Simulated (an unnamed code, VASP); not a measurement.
**Cu (Cu wire along [100], 4 atoms a period): VASP beside the unnamed code**

Aim: how closely do two programs agree when they are given the same cell, functional and k mesh? Of the first pair: The structure shown is the start of the unnamed-code relaxation below; VASP solves that cell, so the two are compared at the walk's first step.

Calculated with the unnamed code; plane waves, with VASP 6.6.1 beside it; PBE.

## (1) The starting structure

The cell holds 27 atoms: 27 Cu. Cell: a = 8.615 Å, b = 8.615 Å, c = 17.319 Å, α = 90.0°, β = 90.0°, γ = 90.0°. Vacuum lies along a and b. The structure's axis is c.

## (2) the unnamed code: relaxation, PBE

The unnamed code runs on its default PAW (the set named soft_2) files.

The two programs are compared at the cell with which this relaxation starts, whose forces are those of its first step.

The input, input.yaml:

```yaml
crystal:
  lattice:
    - [8.615, 0.0, 0.0]
    - [0.0, 8.615, 0.0]
    - [0.0, 0.0, 17.3188913778]
  atoms:
    - { symbol: Cu, position: [0.377891728, 0.377891728, 0.0] }
    - { symbol: Cu, position: [0.622108272, 0.622108272, 0.0] }
    - { symbol: Cu, position: [0.377891728, 0.622108272, 0.071428571] }
    - { symbol: Cu, position: [0.622108272, 0.377891728, 0.071428571] }
    - { symbol: Cu, position: [0.377891728, 0.377891728, 0.142857143] }
    - { symbol: Cu, position: [0.622108272, 0.622108272, 0.142857143] }
    - { symbol: Cu, position: [0.377891728, 0.622108272, 0.214285714] }
    - { symbol: Cu, position: [0.622108272, 0.377891728, 0.214285714] }
    - { symbol: Cu, position: [0.377891728, 0.377891728, 0.285714286] }
    - { symbol: Cu, position: [0.622108272, 0.622108272, 0.285714286] }
    - { symbol: Cu, position: [0.377891728, 0.622108272, 0.357142857] }
    - { symbol: Cu, position: [0.622108272, 0.377891728, 0.357142857] }
    - { symbol: Cu, position: [0.381374027, 0.383695559, 0.428571429], spin: 0.6 }
    - { symbol: Cu, position: [0.622108272, 0.622108272, 0.428571429] }
    - { symbol: Cu, position: [0.622108272, 0.377891728, 0.5] }
    - { symbol: Cu, position: [0.377891728, 0.377891728, 0.571428571] }
    - { symbol: Cu, position: [0.622108272, 0.622108272, 0.571428571] }
    - { symbol: Cu, position: [0.377891728, 0.622108272, 0.642857143] }
    - { symbol: Cu, position: [0.622108272, 0.377891728, 0.642857143] }
    - { symbol: Cu, position: [0.377891728, 0.377891728, 0.714285714] }
    - { symbol: Cu, position: [0.622108272, 0.622108272, 0.714285714] }
    - { symbol: Cu, position: [0.377891728, 0.622108272, 0.785714286] }
    - { symbol: Cu, position: [0.622108272, 0.377891728, 0.785714286] }
    - { symbol: Cu, position: [0.377891728, 0.377891728, 0.857142857] }
    - { symbol: Cu, position: [0.622108272, 0.622108272, 0.857142857] }
    - { symbol: Cu, position: [0.377891728, 0.622108272, 0.928571429] }
    - { symbol: Cu, position: [0.622108272, 0.377891728, 0.928571429] }
magnetization:
  spin_polarized: true
kpoints:
  mp_grid: { grid: [1, 1, 2] }
scf:
  occupations: { method: fermi_dirac, width: 0.1 }
hamiltonian:
  xc: pbe
relax:
  constraints: [{ sites: [0, 1, 2, 3, 4, 5, 6, 7, 19, 20, 21, 22, 23, 24, 25, 26] }]
  f_tol: 0.06
  max_steps: 35
basis:
  ecutwfc: "350 eV"
```

Started as:

```console
dft run input.yaml --threads 4 --pin off --max-ram 16384MiB --backend cpu --events-out ev --progress --plain --runs-dir out
```

Numbers of over 12 decimals in the logs are rounded to 6 here.

Log:

```text
Warning: basis.ecutwfc = 350 eV is below the records' recommended 420 eV, and the density's cutoff is lower with it unless basis.ecutrho_ratio is high enough to keep the records' density cutoff: compare with a run at a higher cutoff
Engine: dft, aarch64-unknown-linux-gnu
Pseudopotentials: kind: paw
Pseudopotential: Cu, paw, valence charge 19, recommended cutoff 420 eV (normal), Cu.paw
Functional definition: PBE
  parameter kappa = 0.804
  parameter beta = 0.066725
  exchange = pbe_x(kappa = kappa, mu = beta*pi^2/3)
  correlation = pbe_c(beta = beta)
Crystal: 27 atoms, lattice volume = 1285.377 Å³
Basis set: ecut = 350 eV, 19165 PW (Γ), exchange–correlation on 108×108×216 points (8 copies of the dense FFT grid, shifted against one another)
Bands: 309, of which v1, the nominal top of the filled ones, is band 257 counted from 1 (256 counted from 0)
Symmetry: 1 space group operations
Space group: P1 (ITA 1), of the structure as read, at distance tolerance 1.1e-4 Å
Magnetic group: BNS 1.1 (UNI 1), of the structure as read, at distance tolerance 1.1e-4 Å
k-points: 2
Non-local potential: Cu, projectors of the file, l = 0: 3, l = 1: 2, l = 2: 3, l = 3: 1
PAW form: soft (Blöchl's): semilocal exchange-correlation on the pseudo side does not see the compensation charge
PAW one-centre angular grid: Cu, 590 points (default); XC on 64 Gauss nodes
Initial density: superposition of atomic densities (neutral atoms: chi_scale 0, normalization atom)
Starting moments: Σ|m| = 0.6 μB on 1 of 27 sites
Initial wavefunctions: pseudopotential atomic-orbital guess
Functional: x = pbe(κ = 0.804, μ = 0.219515), c = pbe(β = 0.066725)
SCF iter   1: F=—  HF=-178867.118748 eV  |F-HF|=—  |Δ(HF+E_count)|=         —  Δρ=4.89e-2 (↑4.89e-2 ↓4.68e-2)  dr2=7.57e1  dr2_m=4.51e-1  M=0.100 μB ∫|m|=0.208 μB  β_m=0.30  ethr=3.10e-3  ⟨swp⟩=6.0  Hψ=4852  notcnv=0  defer=40
preconditioner: auto → LDOS  [metal: Δε(μ)=0.126 eV  Ē_g=5.782 eV  σ=0.100 eV  W_gap=0.30  n_scr=296 (ndim 8)  ℏωp=17.8 eV  f_vac=0.621  D(μ)=12.79/eV (n_scr^D=54)]
spin=Collinear: LDOS preconditioning applied to the charge; magnetization (m = ρ↑ − ρ↓) channel mixes plain (no charge-response kernel on spin).
SCF iter   2: F=—  HF=-178853.332996 eV  |F-HF|=—  |Δ(HF+E_count)|=    1.38e1  Δρ=8.16e-3 (↑7.62e-3 ↓8.16e-3)  dr2=1.07e0  dr2_m=3.49e-1  M=0.033 μB ∫|m|=0.097 μB  β_m=0.30  ethr=3.10e-3  ⟨swp⟩=2.0  Hψ=2444  notcnv=0  defer=104
preconditioner: auto → Resta (q_TF=auto, 2.341 Å⁻¹)  ε∞=8.8  [insulator: Δε(μ)=0.306 eV  Ē_g=6.389 eV  σ=0.100 eV  W_gap=0.64  n_scr=296 (ndim 8)  ℏωp=17.8 eV  f_vac=0.629  D(μ)=7.30/eV (n_scr^D=16)  ε∞_Penn≈8.8  vacuum switching on, ρ_ref=3.0e-3 e/Å³]
spin=Collinear: Resta preconditioning applied to the charge; magnetization (m = ρ↑ − ρ↓) channel mixes plain (no charge-response kernel on spin).
SCF iter   3: F=—  HF=-178852.697697 eV  |F-HF|=—  |Δ(HF+E_count)|=   6.35e-1  Δρ=8.36e-3 (↑8.36e-3 ↓7.26e-3)  dr2=1.95e0  dr2_m=1.85e-1  M=0.030 μB ∫|m|=0.085 μB  β_m=0.30  ethr=2.08e-4  ⟨swp⟩=2.0  Hψ=2394  notcnv=0  defer=112
SCF iter   4: F=—  HF=-178852.470439 eV  |F-HF|=—  |Δ(HF+E_count)|=   2.27e-1  Δρ=5.00e-3 (↑5.00e-3 ↓4.26e-3)  dr2=7.26e-1  dr2_m=1.05e-1  M=0.022 μB ∫|m|=0.067 μB  β_m=0.30  ethr=2.08e-4  ⟨swp⟩=2.0  Hψ=1814  notcnv=0  defer=112
SCF iter   5: F=—  HF=-178852.455276 eV  |F-HF|=—  |Δ(HF+E_count)|=   1.52e-2  Δρ=3.24e-3 (↑3.24e-3 ↓2.95e-3)  dr2=3.67e-1  dr2_m=6.00e-2  M=0.015 μB ∫|m|=0.052 μB  β_m=0.30  ethr=1.42e-4  ⟨swp⟩=1.5  Hψ=1432  notcnv=0  defer=104
SCF iter   6: F=—  HF=-178852.485918 eV  |F-HF|=—  |Δ(HF+E_count)|=   3.06e-2  Δρ=2.17e-3 (↑2.06e-3 ↓2.17e-3)  dr2=6.39e-2  dr2_m=3.39e-2  M=0.010 μB ∫|m|=0.040 μB  β_m=0.30  ethr=7.16e-5  ⟨swp⟩=2.0  Hψ=1832  notcnv=0  defer=104
Mixer restart at iter 6: flushing history
spin-set hold released at iteration 6 (site moments contracting): the magnetisation degrees of freedom join the quasi-Newton model from the next iteration; the mixer history was flushed
SCF iter   7: F=—  HF=-178852.494922 eV  |F-HF|=—  |Δ(HF+E_count)|=   9.00e-3  Δρ=1.55e-3 (↑1.24e-3 ↓1.55e-3)  dr2=2.08e-2  dr2_m=1.93e-2  M=0.007 μB ∫|m|=0.032 μB  β_m=0.46  ethr=1.25e-5  ⟨swp⟩=2.0  Hψ=1674  notcnv=0  defer=104
SCF iter   8: F=—  HF=-178852.501634 eV  |F-HF|=—  |Δ(HF+E_count)|=   6.71e-3  Δρ=1.15e-3 (↑1.15e-3 ↓9.97e-4)  dr2=4.53e-2  dr2_m=7.24e-3  M=0.004 μB ∫|m|=0.022 μB  β_m=0.59  ethr=4.06e-6  ⟨swp⟩=2.0  Hψ=1807  notcnv=0  defer=104
SCF iter   9: F=—  HF=-178852.508149 eV  |F-HF|=—  |Δ(HF+E_count)|=   6.51e-3  Δρ=7.56e-4 (↑6.97e-4 ↓7.56e-4)  dr2=2.10e-2  dr2_m=2.02e-4  M=-0.000 μB ∫|m|=0.007 μB  β_m=0.44  ethr=4.06e-6  ⟨swp⟩=2.0  Hψ=1987  notcnv=0  defer=104
SCF iter  10: F=—  HF=-178852.505295 eV  |F-HF|=—  |Δ(HF+E_count)|=   2.85e-3  Δρ=1.08e-4 (↑1.08e-4 ↓1.06e-4)  dr2=7.26e-4  dr2_m=1.28e-5  M=-0.001 μB ∫|m|=0.004 μB  β_m=0.60  ethr=4.06e-6  ⟨swp⟩=2.0  Hψ=1966  notcnv=0  defer=104
[...]
SCF iter   8: F=—  HF=-178852.629241 eV  |F-HF|=—  |Δ(HF+E_count)|=   3.92e-7  Δρ=1.54e-5 (↑1.54e-5 ↓1.53e-5)  dr2=2.61e-5  dr2_m=1.62e-8  M=-0.000 μB ∫|m|=0.000 μB  β_m=0.42  ethr=9.21e-9  ⟨swp⟩=2.0  Hψ=1770  notcnv=0  defer=104
[...]
SCF iter   4: F=—  HF=-178852.629245 eV  |F-HF|=—  |Δ(HF+E_count)|=   1.19e-6  Δρ=3.66e-6 (↑3.66e-6 ↓3.66e-6)  dr2=9.44e-7  dr2_m=3.89e-10  M=-0.000 μB ∫|m|=0.000 μB  β_m=0.36  ethr=1.88e-10  ⟨swp⟩=2.0  Hψ=1738  notcnv=0  defer=104
SCF iter   5: F=-178852.629245 eV  HF=-178852.629245 eV  |F-HF|=3.60e-7  |Δ(HF+E_count)|=   2.03e-7  Δρ=1.04e-6 (↑1.03e-6 ↓1.04e-6)  dr2=7.26e-8  dr2_m=8.12e-11  M=-0.000 μB ∫|m|=0.000 μB  ethr=1.95e-11  ⟨swp⟩=2.0  Hψ=4014  notcnv=0
the starting moments were not kept: the SCF closed with an absolute magnetisation of 1.9e-5 μB, where they sum to 0.6 μB in size (1 site). That is at most 0.1 of that sum. Measured as dr2_m measures the in/out step, that magnetisation stands 1.1e-11 eV from none, at or under the dr2_threshold of 1.0e-7 eV: it is no larger than a step whose dr2_m would equal this threshold.
SCF 5 converged in 5 iterations: F = -178852.629245 eV  dr2 = 7.26e-8
relax step   5: F+E_penalty+E_count = -178852.62924484 eV  Δ(F+E_penalty+E_count) = -2.711e-6 eV  max|allowed force component| = 9.843e-3 eV/Å  Δτ_max = 0.0000 Å  (5 SCF iters, accepted)
SCF converged after 5 iterations
Magnetization: -0.0000 μB (256.5000 up, 256.5000 down)
Absolute magnetization: 0.0000 μB (∫|ρ↑−ρ↓|, with the PAW one-centre terms)
Spin contamination: 0.0000 ħ² per cell (⟨S²⟩ above its minimum at these occupations)
Per-site moments (μB) at R_I (Å): [(5.0573815864098165e-9, 1.006773), (1.4886513723230918e-8, 1.006773), (3.290607386161529e-8, 1.006773), (3.10504643870037e-8, 1.006773), (-7.794931747388235e-8, 1.006773), (-6.203214674850884e-8, 1.006773), (3.233452633785978e-8, 1.001530), (2.5900724268544132e-8, 0.998541), (1.3689068852335218e-7, 0.998541), (7.609817849731305e-8, 0.998657), (-7.213583355991895e-8, 0.999414), (-5.2 [...]
Free energy (F): -178852.629245 eV
Harris-Foulkes:  -178852.629245 eV  (|F-HF|=3.60e-7)
Internal energy: -178852.390174 eV  (E = F + TS)
E sigma→0 (E₀):  -178852.509709 eV
Entropy (-TS):   -0.239071 eV (-8.854 meV/atom)
Fermi energy:    0.956085 eV
--- Per-component energies (eV) ---
  E_band       = -17486.663422
  E_kinetic    = 8093.345692
  E_local      = -294695.813433  (includes V_loc(G=0)·N_el)
  E_nonlocal   = 10705.196733
  E_hartree    = 136984.114265
  E_xc         = -2367.892173
  E_vxc        = -3050.400621  (∫ρ·V_xc dr)
  E_paw        = -45060.082251  (= ΣΔE_a)
  E_vpaw       = -12507.180216  (= ΣTr[D̂ρ^β])
  E_aug_tail   = 0.026577  (compensation charges beyond the density's cutoff)
  E_ewald      = 7488.714416
  E_smearing   = -0.239071  (= −TS)
  E_closure    = -0.000000  (closes the sum)
  Σ components = -178852.629245   (vs F -178852.629245, Δ=0.00e0)
--- Forces (eV/Å), atoms counted from 1 ---
  atom   1  Cu    -0.02138958     0.00879512     0.00799570
  atom   2  Cu    -0.00879436     0.02135722     0.00792358
  atom   3  Cu    -0.01141039     0.01157863     0.00325888
  atom   4  Cu    -0.00520163     0.00524135     0.01336399
  atom   5  Cu    -0.01353638     0.00041721     0.10751961
  atom   6  Cu    -0.00087901     0.01334472     0.11014274
  atom   7  Cu    -0.03736632     0.03405202    -0.10895429
  atom   8  Cu     0.08031008    -0.07955894     0.01617696
  atom   9  Cu    -0.00696990    -0.00538475     0.00423626
  atom  10  Cu     0.00513079     0.00687749     0.00414700
  atom  11  Cu    -0.00642399     0.00696992    -0.00610317
  atom  12  Cu     0.00702061    -0.00812427    -0.00578674
  atom  13  Cu     0.00207292     0.00012664     0.00598278
  atom  14  Cu     0.00157320    -0.00117517     0.00620929
  atom  15  Cu    -0.00016535     0.00007369    -0.00191781
  atom  16  Cu     0.00457901     0.00479197    -0.00984327
  atom  17  Cu    -0.00477448    -0.00312382    -0.00628374
  atom  18  Cu    -0.00171075     0.00098957     0.00144155
  atom  19  Cu     0.00043968    -0.00123847     0.00305476
  atom  20  Cu     0.08401026     0.05875056    -0.18406718
  atom  21  Cu    -0.05685536    -0.08510257    -0.18317058
  atom  22  Cu     0.00196987    -0.00180086     0.16317955
  atom  23  Cu     0.02057441    -0.02050225     0.02835665
  atom  24  Cu    -0.02112483    -0.00410394     0.00993423
  atom  25  Cu     0.00408073     0.02128261     0.01002727
  atom  26  Cu    -0.01263092     0.01277017     0.00582553
  atom  27  Cu    -0.00259559     0.00275452    -0.00263489
  max |Σ_I F_I| component: 6.73e-5 eV/Å
--- Relaxed structure (5 steps of the walk, 5 accepted, 0 SCFs on fresh bases) ---
  F+E_penalty+E_count = -178852.62924484 eV   max|allowed force component| = 9.843e-3 eV/Å
  atoms:
    - { symbol: Cu, position: [0.377891728, 0.377891728, 0.0] }
    - { symbol: Cu, position: [0.622108272, 0.622108272, 0.0] }
    - { symbol: Cu, position: [0.377891728, 0.622108272, 0.071429] }
    - { symbol: Cu, position: [0.622108272, 0.377891728, 0.071429] }
    - { symbol: Cu, position: [0.377891728, 0.377891728, 0.142857] }
    - { symbol: Cu, position: [0.622108272, 0.622108272, 0.142857] }
    - { symbol: Cu, position: [0.377891728, 0.622108272, 0.214286] }
    - { symbol: Cu, position: [0.622108272, 0.377891728, 0.214286] }
    - { symbol: Cu, position: [0.384947, 0.383800, 0.289188] }
    - { symbol: Cu, position: [0.615892, 0.614961, 0.289284] }
    - { symbol: Cu, position: [0.365837, 0.633509, 0.355372] }
    - { symbol: Cu, position: [0.633633, 0.366199, 0.357574] }
    - { symbol: Cu, position: [0.394075, 0.399016, 0.431450] }
    - { symbol: Cu, position: [0.600108, 0.605558, 0.431510] }
    - { symbol: Cu, position: [0.636826, 0.362906, 0.501399] }
    - { symbol: Cu, position: [0.392425, 0.396273, 0.570439] }
    - { symbol: Cu, position: [0.603854, 0.607432, 0.570436] }
    - { symbol: Cu, position: [0.371423, 0.628687, 0.646555] }
    - { symbol: Cu, position: [0.628866, 0.371075, 0.645038] }
    - { symbol: Cu, position: [0.377891728, 0.377891728, 0.714286] }
    - { symbol: Cu, position: [0.622108272, 0.622108272, 0.714286] }
    - { symbol: Cu, position: [0.377891728, 0.622108272, 0.785714] }
    - { symbol: Cu, position: [0.622108272, 0.377891728, 0.785714] }
    - { symbol: Cu, position: [0.377891728, 0.377891728, 0.857143] }
    - { symbol: Cu, position: [0.622108272, 0.622108272, 0.857143] }
    - { symbol: Cu, position: [0.377891728, 0.622108272, 0.928571] }
    - { symbol: Cu, position: [0.622108272, 0.377891728, 0.928571] }
```

It took 5 min on 4 threads of Arm Neoverse N1, shared host; peak memory 4.2 GiB.

(Continued in part 2 of 3.)

[Lines on the potential files, build, host, timing and source positions are cut from VASP's logs without a mark.]

[Logs are printed without paths, hosts, clocks, repeated set-up lines and the standing remarks that a program may print on its own settings, such as how far it seeks lower states.]

[Hosts, paths, dates, database ids (printed as entryN), source tags and the programs' standing remarks are cut or masked in the printed files.]

[VASP runs that did not converge can be left out without a line of their own.]
